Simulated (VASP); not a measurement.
Level of theory: PBE GGA, VASP's PBE PAW potentials (set 64) (plane waves; VASP).

VASP ran on this input.

**INCAR**
```
SYSTEM = TaC(100) slab
PREC = Normal
ENCUT = 450
EDIFF = 1E-5
NELM = 100
ALGO = Normal
LREAL = .FALSE.
LASPH = .TRUE.
ISMEAR = 1
SIGMA = 0.1
GGA = PE
LMAXMIX = 6
LWAVE = .TRUE.
LCHARG = .FALSE.
NELMIN = 4
LDIPOL = .TRUE.
IDIPOL = 3
DIPOL = 0.5 0.5 0.5
IBRION = 2
ISIF = 2
NSW = 50
EDIFFG = -0.03
```

**POSCAR**
```
TaC(100) slab
1
    3.1668175618     0.0000000000     0.0000000000
    0.0000000000     3.1668175618    -0.0000000000
   -0.0000000000    -0.0000000000    32.9766371673
Ta C
8 8
Direct
  0.0000000000   0.5000000000   0.2623330000
  0.5000000000   0.0000000000   0.3302380000
  0.0000000000   0.5000000000   0.3981430000
  0.5000000000   0.0000000000   0.4660480000
  0.0000000000   0.5000000000   0.5339520000
  0.5000000000   0.0000000000   0.6018570000
  0.0000000000   0.5000000000   0.6697620000
  0.5000000000   0.0000000000   0.7376670000
  0.0000000000   0.5000000000   0.3302380000
  0.5000000000   0.0000000000   0.2623330000
  0.0000000000   0.5000000000   0.4660480000
  0.5000000000   0.0000000000   0.3981430000
  0.0000000000   0.5000000000   0.6018570000
  0.5000000000   0.0000000000   0.5339520000
  0.0000000000   0.5000000000   0.7376670000
  0.5000000000   0.0000000000   0.6697620000
```

**KPOINTS**
```
kpoints
0
G
  9 9 1
0 0 0
```

POTCAR, in this order: Ta_pv C (PBE.64 set). Program: vasp_std.

The run wrote:

OUTCAR:
```
 ion  position               nearest neighbor table
   1  0.000  0.500  0.262-  10 2.24  10 2.24  10 2.24  10 2.24   9 2.24   2 3.17   2 3.17   2 3.17
                             2 3.17
   2  0.500  0.000  0.330-   9 2.24   9 2.24   9 2.24   9 2.24  12 2.24  10 2.24   3 3.17   3 3.17
                             3 3.17   3 3.17   1 3.17   1 3.17   1 3.17   1 3.17
   3  0.000  0.500  0.398-  12 2.24  12 2.24  12 2.24  12 2.24   9 2.24  11 2.24   2 3.17   2 3.17
                             2 3.17   2 3.17   4 3.17   4 3.17   4 3.17   4 3.17
   4  0.500  0.000  0.466-  14 2.24  11 2.24  11 2.24  11 2.24  11 2.24  12 2.24   5 3.17   5 3.17
                             5 3.17   5 3.17   3 3.17   3 3.17   3 3.17   3 3.17
   5  0.000  0.500  0.534-  11 2.24  14 2.24  14 2.24  14 2.24  14 2.24  13 2.24   4 3.17   4 3.17
                             4 3.17   4 3.17   6 3.17   6 3.17   6 3.17   6 3.17
   6  0.500  0.000  0.602-  13 2.24  13 2.24  13 2.24  13 2.24  16 2.24  14 2.24   7 3.17   7 3.17
                             7 3.17   7 3.17   5 3.17   5 3.17   5 3.17   5 3.17
   7  0.000  0.500  0.670-  16 2.24  16 2.24  16 2.24  16 2.24  13 2.24  15 2.24   6 3.17   6 3.17
                             6 3.17   6 3.17   8 3.17   8 3.17   8 3.17   8 3.17
   8  0.500  0.000  0.738-  15 2.24  15 2.24  15 2.24  15 2.24  16 2.24   7 3.17   7 3.17   7 3.17
                             7 3.17
   9  0.000  0.500  0.330-   2 2.24   2 2.24   2 2.24   2 2.24   3 2.24   1 2.24
  10  0.500  0.000  0.262-   1 2.24   1 2.24   1 2.24   1 2.24   2 2.24
  11  0.000  0.500  0.466-   5 2.24   4 2.24   4 2.24   4 2.24   4 2.24   3 2.24
  12  0.500  0.000  0.398-   3 2.24   3 2.24   3 2.24   3 2.24   2 2.24   4 2.24
  13  0.000  0.500  0.602-   6 2.24   6 2.24   6 2.24   6 2.24   7 2.24   5 2.24
  14  0.500  0.000  0.534-   4 2.24   5 2.24   5 2.24   5 2.24   5 2.24   6 2.24
  15  0.000  0.500  0.738-   8 2.24   8 2.24   8 2.24   8 2.24   7 2.24
  16  0.500  0.000  0.670-   7 2.24   7 2.24   7 2.24   7 2.24   6 2.24   8 2.24
...
```

File OSZICAR:
```
       N       E                     dE             d eps       ncg     rms          rms(c)
DAV:   1     0.106762352099E+04    0.10676E+04   -0.62345E+04  2504   0.142E+03
DAV:   2    -0.127116213606E+03   -0.11947E+04   -0.11691E+04  2512   0.421E+02
DAV:   3    -0.202338746442E+03   -0.75223E+02   -0.73747E+02  2816   0.947E+01
DAV:   4    -0.205262462836E+03   -0.29237E+01   -0.28621E+01  2784   0.181E+01
DAV:   5    -0.205370661268E+03   -0.10820E+00   -0.10747E+00  2856   0.322E+00    0.673E+01
DAV:   6    -0.179187201920E+03    0.26183E+02   -0.19777E+02  2808   0.453E+01    0.273E+01
DAV:   7    -0.291596823454E+03   -0.11241E+03   -0.82702E+02  3136   0.745E+01    0.387E+01
DAV:   8    -0.167921567212E+03    0.12368E+03   -0.50444E+02  3176   0.532E+01    0.152E+01
DAV:   9    -0.176071569747E+03   -0.81500E+01   -0.12109E+02  2832   0.259E+01    0.741E+00
DAV:  10    -0.175501416398E+03    0.57015E+00   -0.10265E+01  2680   0.967E+00    0.416E+00
DAV:  11    -0.175292669881E+03    0.20875E+00   -0.17906E+00  2776   0.380E+00    0.252E+00
DAV:  12    -0.175233381741E+03    0.59288E-01   -0.20178E-01  2816   0.173E+00    0.177E+00
DAV:  13    -0.175186686482E+03    0.46695E-01   -0.27814E-01  2832   0.218E+00    0.709E-01
DAV:  14    -0.175168884522E+03    0.17802E-01   -0.25523E-01  2808   0.205E+00    0.375E-01
DAV:  15    -0.175165589053E+03    0.32955E-02   -0.30551E-02  2656   0.839E-01    0.260E-01
DAV:  16    -0.175166716820E+03   -0.11278E-02   -0.10308E-02  2768   0.335E-01    0.197E-01
DAV:  17    -0.175165745533E+03    0.97129E-03   -0.49915E-03  2712   0.270E-01    0.613E-02
DAV:  18    -0.175165951645E+03   -0.20611E-03   -0.17526E-03  2792   0.119E-01    0.738E-02
DAV:  19    -0.175166427818E+03   -0.47617E-03   -0.14217E-03  2672   0.106E-01    0.517E-02
DAV:  20    -0.175166623507E+03   -0.19569E-03   -0.40449E-04  2312   0.613E-02    0.273E-02
DAV:  21    -0.175166813994E+03   -0.19049E-03   -0.82149E-05  1952   0.367E-02    0.197E-02
DAV:  22    -0.175166890406E+03   -0.76411E-04   -0.41492E-05  2016   0.218E-02    0.102E-02
DAV:  23    -0.175166958225E+03   -0.67819E-04   -0.22089E-05  1744   0.169E-02    0.561E-03
DAV:  24    -0.175166966649E+03   -0.84245E-05   -0.38677E-06  1544   0.760E-03
   1 F= -.17516697E+03 E0= -.17516504E+03  d E =-.175167E+03
       N       E                     dE             d eps       ncg     rms          rms(c)
DAV:   1    -0.174455702990E+03    0.71126E+00   -0.15200E+02  2160   0.557E+01    0.439E+00
DAV:   2    -0.175896809476E+03   -0.14411E+01   -0.15512E+01  2520   0.167E+01    0.272E+00
DAV:   3    -0.176431889148E+03   -0.53508E+00   -0.12230E+01  2800   0.114E+01    0.300E+00
DAV:   4    -0.175601419835E+03    0.83047E+00   -0.35927E+00  2920   0.729E+00    0.909E-01
DAV:   5    -0.175622212710E+03   -0.20793E-01   -0.32853E-01  2640   0.251E+00    0.508E-01
DAV:   6    -0.175615764295E+03    0.64484E-02   -0.84821E-02  2760   0.148E+00    0.312E-01
DAV:   7    -0.175615132916E+03    0.63138E-03   -0.12849E-02  2688   0.548E-01    0.217E-01
DAV:   8    -0.175615296634E+03   -0.16372E-03   -0.30884E-03  2600   0.228E-01    0.708E-02
DAV:   9    -0.175615244124E+03    0.52509E-04   -0.14511E-03  2696   0.185E-01    0.383E-02
DAV:  10    -0.175615259000E+03   -0.14876E-04   -0.30839E-04  2352   0.803E-02    0.182E-02
DAV:  11    -0.175615264524E+03   -0.55235E-05   -0.52670E-05  2008   0.307E-02
   2 F= -.17561526E+03 E0= -.17561097E+03  d E =-.448298E+00
       N       E                     dE             d eps       ncg     rms          rms(c)
DAV:   1    -0.175610422344E+03    0.48367E-02   -0.23686E+00  2160   0.670E+00    0.542E-01
DAV:   2    -0.175661565476E+03   -0.51143E-01   -0.44447E-01  2624   0.263E+00    0.699E-01
DAV:   3    -0.175629437445E+03    0.32128E-01   -0.33933E-01  2672   0.260E+00    0.377E-01
DAV:   4    -0.175626996345E+03    0.24411E-02   -0.27718E-02  2752   0.766E-01    0.164E-01
DAV:   5    -0.175626473953E+03    0.52239E-03   -0.81447E-03  2616   0.537E-01    0.740E-02
DAV:   6    -0.175626355641E+03    0.11831E-03   -0.16803E-03  2664   0.232E-01    0.378E-02
DAV:   7    -0.175626344676E+03    0.10966E-04   -0.17968E-04  2712   0.710E-02    0.217E-02
DAV:   8    -0.175626341697E+03    0.29781E-05   -0.41114E-05  2168   0.297E-02
   3 F= -.17562634E+03 E0= -.17562179E+03  d E =-.459375E+00
       N       E                     dE             d eps       ncg     rms          rms(c)
DAV:   1    -0.175626194185E+03    0.15049E-03   -0.43058E+00  2176   0.944E+00    0.461E-01
DAV:   2    -0.175646741945E+03   -0.20548E-01   -0.24101E-01  2352   0.225E+00    0.243E-01
DAV:   3    -0.175647376153E+03   -0.63421E-03   -0.18475E-02  2720   0.733E-01    0.180E-01
DAV:   4    -0.175650767133E+03   -0.33910E-02   -0.44432E-02  2792   0.852E-01    0.270E-01
DAV:   5    -0.175646330840E+03    0.44363E-02   -0.32788E-02  2840   0.719E-01    0.907E-02
DAV:   6    -0.175646172569E+03    0.15827E-03   -0.15957E-03  2688   0.197E-01    0.338E-02
DAV:   7    -0.175646168447E+03    0.41216E-05   -0.31056E-04  2648   0.806E-02    0.181E-02
DAV:   8    -0.175646168013E+03    0.43390E-06   -0.36237E-05  1984   0.340E-02
   4 F= -.17564617E+03 E0= -.17564063E+03  d E =-.198263E-01
       N       E                     dE             d eps       ncg     rms          rms(c)
DAV:   1    -0.175640767446E+03    0.54010E-02   -0.20071E+00  2160   0.645E+00    0.321E-01
DAV:   2    -0.175650340219E+03   -0.95728E-02   -0.11280E-01  2344   0.155E+00    0.172E-01
DAV:   3    -0.175653476259E+03   -0.31360E-02   -0.26833E-02  2816   0.751E-01    0.241E-01
DAV:   4    -0.175650572754E+03    0.29035E-02   -0.31790E-02  2840   0.688E-01    0.124E-01
DAV:   5    -0.175650065182E+03    0.50757E-03   -0.58666E-03  2688   0.343E-01    0.601E-02
DAV:   6    -0.175649996385E+03    0.68798E-04   -0.70596E-04  2640   0.143E-01    0.271E-02
DAV:   7    -0.175649996781E+03   -0.39673E-06   -0.11744E-04  2448   0.541E-02    0.125E-02
DAV:   8    -0.175649998145E+03   -0.13638E-05   -0.21900E-05  1632   0.254E-02
   5 F= -.17565000E+03 E0= -.17564431E+03  d E =-.236564E-01
       N       E                     dE             d eps       ncg     rms          rms(c)
DAV:   1    -0.175647826878E+03    0.21699E-02   -0.51575E-01  2160   0.338E+00    0.158E-01
DAV:   2    -0.175658809408E+03   -0.10983E-01   -0.90573E-02  2648   0.128E+00    0.338E-01
DAV:   3    -0.175651285612E+03    0.75238E-02   -0.55515E-02  2688   0.940E-01    0.936E-02
DAV:   4    -0.175651181813E+03    0.10380E-03   -0.18027E-03  2648   0.202E-01    0.453E-02
DAV:   5    -0.175651185456E+03   -0.36434E-05   -0.41161E-04  2736   0.101E-01    0.241E-02
DAV:   6    -0.175651182340E+03    0.31164E-05   -0.12417E-04  2336   0.583E-02    0.122E-02
DAV:   7    -0.175651181881E+03    0.45947E-06   -0.40838E-05  1912   0.379E-02
   6 F= -.17565118E+03 E0= -.17564585E+03  d E =-.118374E-02
```

File OUTCAR:
```
------------------------ aborting loop because EDIFF is reached ----------------------------------------
  FORCE on cell =-STRESS in cart. coord.  units (eV):
  Direction    XX          YY          ZZ          XY          YZ          ZX
  --------------------------------------------------------------------------------------
  Total       -6.0380173     -6.0380173     -0.8802745      0.0000000     -0.0000000      0.0000000
  in kB      -29.2517923    -29.2517923     -4.2645798      0.0000000     -0.0000000      0.0000000
  external PRESSURE =     -20.9227215 kB  Pullay stress =       0.0000000 kB
  volume of cell :      330.71
      direct lattice vectors                 reciprocal lattice vectors
     3.166817562  0.000000000  0.000000000     0.315774427  0.000000000  0.000000000
     0.000000000  3.166817562  0.000000000     0.000000000  0.315774427  0.000000000
     0.000000000  0.000000000 32.976637167     0.000000000  0.000000000  0.030324499
 POSITION                                       TOTAL-FORCE (eV/Angst)
 -----------------------------------------------------------------------------------
      0.00000      1.58341      8.76909        -0.000000     -0.000000     -0.016486
      1.58341      3.16682     10.90289        -0.000000     -0.000000      0.019926
      3.16682      1.58341     13.11155        -0.000000      0.000000     -0.007171
      1.58341      0.00000     15.39511         0.000000     -0.000000     -0.014780
      0.00000      1.58341     17.58153        -0.000000     -0.000000      0.014780
      1.58341      0.00000     19.86508         0.000000     -0.000000      0.007171
      0.00000      1.58341     22.07374        -0.000000      0.000000     -0.019926
      1.58341      0.00000     24.20755         0.000000     -0.000000      0.016486
      0.00000      1.58341     10.86508        -0.000000      0.000000      0.024724
      1.58341      0.00000      8.57134         0.000000     -0.000000      0.028387
      0.00000      1.58341     15.34402        -0.000000      0.000000      0.021748
      1.58341      3.16682     13.13121        -0.000000      0.000000     -0.016998
      0.00000      1.58341     19.84543        -0.000000     -0.000000      0.016998
      1.58341      3.16682     17.63262        -0.000000     -0.000000     -0.021748
      0.00000      1.58341     24.40529        -0.000000     -0.000000     -0.028387
      1.58341      0.00000     22.11156         0.000000     -0.000000     -0.024724
 -----------------------------------------------------------------------------------
    total drift:                                0.000000      0.000000     -0.000000
  FREE ENERGIE OF THE ION-ELECTRON SYSTEM (eV)
  ---------------------------------------------------
  free  energy   TOTEN  =      -175.6511818806 eV

  energy  without entropy=     -175.6351877861  energy(sigma->0) =     -175.64585052

 reached required accuracy - stopping structural energy minimisation
```
(Selected blocks of OUTCAR.)

CONTCAR:
```
TaC(100) slab
   1.00000000000000
     3.1668175617999998    0.0000000000000000    0.0000000000000000
     0.0000000000000000    3.1668175617999998    0.0000000000000000
     0.0000000000000000    0.0000000000000000   32.9766371672999981
  Ta              C
     8     8
Direct
     0.0000000000000000    0.5000000000000000    0.2659182921127015
     0.5000000000000000    1.0000000000000000    0.3306248255426543
     1.0000000000000000    0.5000000000000000    0.3976012798043189
     0.5000000000000000    0.0000000000000000    0.4668490621592266
     0.0000000000000000    0.5000000000000000    0.5331509378407734
     0.5000000000000000    0.0000000000000000    0.6023987201956812
     0.0000000000000000    0.5000000000000000    0.6693751744573457
     0.5000000000000000    0.0000000000000000    0.7340817078872984
     0.0000000000000000    0.5000000000000000    0.3294780947462403
     0.5000000000000000    0.0000000000000000    0.2599216902456468
     0.0000000000000000    0.5000000000000000    0.4652997346962920
     0.5000000000000000    1.0000000000000000    0.3981972899698594
     0.0000000000000000    0.5000000000000000    0.6018027100301407
     0.5000000000000000    1.0000000000000000    0.5347002653037081
     0.0000000000000000    0.5000000000000000    0.7400783097543533
     0.5000000000000000    0.0000000000000000    0.6705219052537597
```

At this cut-off the stress carries a Pulay error, which pulls relaxed volumes low.

The cell is a thin slab with vacuum, built from TaC (rock salt): (100) face.
